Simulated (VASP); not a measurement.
Calculation: r2SCAN+rVV10, VASP's PBE PAW potentials (set 64) (plane waves; VASP).

The input files of a VASP run:

**KPOINTS**
```
Automatic mesh
0
Gamma
5 5 5
0 0 0
```

POSCAR:
```
KNbO3
1.0
  3.9605223386   0.0000000000   0.0000000000
  0.0000000000   2.8418223755   2.8609196044
  0.0000000000  -2.8418223755   2.8609196044
Nb K O
1 1 3
Cartesian
  0.0000000000  -0.0000000000   5.7139012978
  1.9802611693   0.0000000000   2.9333257861
  1.9802611693  -0.0000000000   0.1950286926
  0.0000000000   1.4309321775   1.6096906381
  0.0000000000  -1.4309321775   1.6096906381
```

INCAR:
```
ALGO = Normal
BPARAM = 11.95
CPARAM = 0.0093
EDIFF = 1E-6
EDIFFG = -0.02
ENCUT = 520
IBRION = 2
ISIF = 3
ISMEAR = 0
LASPH = .TRUE.
LCHARG = .FALSE.
LMAXMIX = 4
LMIXTAU = .TRUE.
LREAL = .FALSE.
LUSE_VDW = .TRUE.
LWAVE = .FALSE.
METAGGA = R2SCAN
NELM = 100
NSW = 60
PREC = Accurate
SIGMA = 0.05
SYSTEM = KNbO3
```

POTCAR, in this order: Nb_sv K_sv O (PBE.64 set). Program: vasp_std.

### Question
Predict the energy per atom (σ→0).

### Answer

```yaml
energy per atom (σ→0): -12.355 eV/atom
```

**OSZICAR**
```
...
DAV:   2    -0.617756403802E+02    0.82186E-04   -0.45027E-03  1600   0.594E-01    0.938E-02
DAV:   3    -0.617755099112E+02    0.13047E-03   -0.42359E-04  2128   0.216E-01    0.278E-02
DAV:   4    -0.617755067922E+02    0.31190E-05   -0.83911E-05  2160   0.845E-02    0.169E-02
DAV:   5    -0.617754951152E+02    0.11677E-04   -0.41255E-05  1816   0.673E-02    0.894E-03
DAV:   6    -0.617754892603E+02    0.58548E-05   -0.47818E-05  1360   0.740E-02    0.535E-03
DAV:   7    -0.617755169208E+02   -0.27660E-04   -0.12488E-05  1504   0.379E-02    0.175E-03
DAV:   8    -0.617755161068E+02    0.81398E-06   -0.11546E-06  1048   0.103E-02
   4 F= -.61775516E+02 E0= -.61775516E+02  d E =-.129107E-03
```

The structure comes from a measured KNbO3 entry (Amm2) of the Crystallography Open Database, whose conditions weren't checked. This run relaxes it. Symmetry was kept, so distortions that lower it aren't found. The start is the result of an earlier pass.
